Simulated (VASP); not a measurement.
These are PW91 GGA, VASP's PBE PAW potentials (set 64) (plane waves; VASP) values and carry that method's errors.

A VASP calculation is set up with these files.

**KPOINTS**
```
k-points along high-symmetry lines
10
Line-mode
Reciprocal
  0.000000   0.000000   0.000000 ! GAMMA
  0.000000   0.500000   0.000000 ! M

  0.000000   0.500000   0.000000 ! M
 -0.333333   0.666667   0.000000 ! K

 -0.333333   0.666667   0.000000 ! K
  0.000000   0.000000   0.000000 ! GAMMA

  0.000000   0.000000   0.000000 ! GAMMA
  0.000000   0.000000   0.500000 ! A

  0.000000   0.000000   0.500000 ! A
  0.000000   0.500000   0.500000 ! L

  0.000000   0.500000   0.500000 ! L
 -0.333333   0.666667   0.500000 ! H

 -0.333333   0.666667   0.500000 ! H
  0.000000   0.000000   0.500000 ! A

  0.000000   0.500000   0.500000 ! L
  0.000000   0.500000   0.000000 ! M

 -0.333333   0.666667   0.500000 ! H
 -0.333333   0.666667   0.000000 ! K
```

**INCAR**
```
SIGMA=0.05
ALGO=Normal   ! blocked Davidson
ICHARG=11   ! fixed density
LORBIT=11   ! lm-projected
EDIFF=1E-7   ! SCF stop (eV)
LASPH=T   ! aspherical one-centre terms
LCHARG=F
LWAVE=F
SYSTEM=Er
PREC=Accurate
GGA=91   ! PW91
NELM=100   ! most electronic steps
ISMEAR=0   ! Gaussian
ENCUT=520
LMAXMIX=6
LREAL=F   ! projection in real space or not
```

### POSCAR
```
Er
1
    1.7878317243    -3.0966149386     0.0000000000
    1.7878317243     3.0966149386    -0.0000000000
    0.0000000000     0.0000000000     5.5180674167
Er
2
Direct
  0.3333330000   0.6666670000   0.2500000000
  0.6666670000   0.3333330000   0.7500000000
```

POTCAR, in this order: Er_3 (PBE.64 set). Program: vasp_std. Read from the step before: CHGCAR.

Output of the run:

### OSZICAR
```
       N       E                     dE             d eps       ncg     rms          rms(c)
DAV:   1     0.487516857074E+02    0.48752E+02   -0.87937E+03  3933   0.138E+03
DAV:   2    -0.665138833722E+01   -0.55403E+02   -0.53905E+02  3915   0.543E+02
DAV:   3    -0.920912547324E+01   -0.25577E+01   -0.23829E+01  4237   0.600E+01
DAV:   4    -0.930204561425E+01   -0.92920E-01   -0.86597E-01  4213   0.960E+00
DAV:   5    -0.930560934362E+01   -0.35637E-02   -0.35001E-02  4061   0.183E+00
DAV:   6    -0.930577111490E+01   -0.16177E-03   -0.16092E-03  3993   0.356E-01
DAV:   7    -0.930578169515E+01   -0.10580E-04   -0.10569E-04  4015   0.809E-02
DAV:   8    -0.930578259484E+01   -0.89969E-06   -0.89992E-06  3314   0.192E-02
DAV:   9    -0.930578267474E+01   -0.79896E-07   -0.79796E-07  2753   0.597E-03
   1 F= -.93057827E+01 E0= -.93033234E+01  d E =-.491859E-02
```

File OUTCAR:
```
 val. band max:        2.9924152627   @ k =   0.0000   0.5000   0.4444

 cond. band min:       3.0836956943   @ k =   0.0000   0.3333   0.0000



 k-point     1 :       0.0000    0.0000    0.0000
  band No.  band energies     occupation
      1     -21.9219      2.00000
      2     -21.4038      2.00000
      3     -21.4038      2.00000
      4     -21.2954      2.00000
      5     -21.2954      2.00000
      6     -21.2407      2.00000
      7      -2.4767      2.00000
      8       0.7556      2.00000
      9       4.1610      0.00000
     10       4.8852      0.00000
     11       4.8884      0.00000
     12       5.4186      0.00000
     13       5.6943      0.00000

 k-point     2 :       0.0000    0.0556    0.0000
  band No.  band energies     occupation
      1     -21.9158      2.00000
      2     -21.4155      2.00000
      3     -21.4080      2.00000
      4     -21.3079      2.00000
      5     -21.2967      2.00000
      6     -21.2438      2.00000
      7      -2.4031      2.00000
      8       0.8274      2.00000
      9       4.0773      0.00000
     10       4.6775      0.00000
     11       4.9592      0.00000
     12       5.5649      0.00000
     13       5.6732      0.00000

 k-point     3 :       0.0000    0.1111    0.0000
  band No.  band energies     occupation
      1     -21.8979      2.00000
      2     -21.4492      2.00000
      3     -21.4199      2.00000
      4     -21.3437      2.00000
      5     -21.3009      2.00000
      6     -21.2532      2.00000
      7      -2.1865      2.00000
      8       1.0341      2.00000
      9       3.8459      0.00000
     10       4.2885      0.00000
     11       5.1644      0.00000
     12       5.3153      0.00000
     13       5.8276      0.00000

 k-point     4 :       0.0000    0.1667    0.0000
  band No.  band energies     occupation
      1     -21.8693      2.00000
      2     -21.5009      2.00000
      3     -21.4375      2.00000
      4     -21.3973      2.00000
...
```

The 4f electrons are frozen in the core of the lanthanide potential, so 4f levels and their magnetism are missing. Er is a metal: the band edges printed in OUTCAR are only the nearest sampled levels on either side of the Fermi level, not the edges of a gap. The density is held fixed in this step, so its total energy and stress have no physical meaning.

The crystal is elemental Er in the hcp structure, run without spin polarization. It was relaxed first.
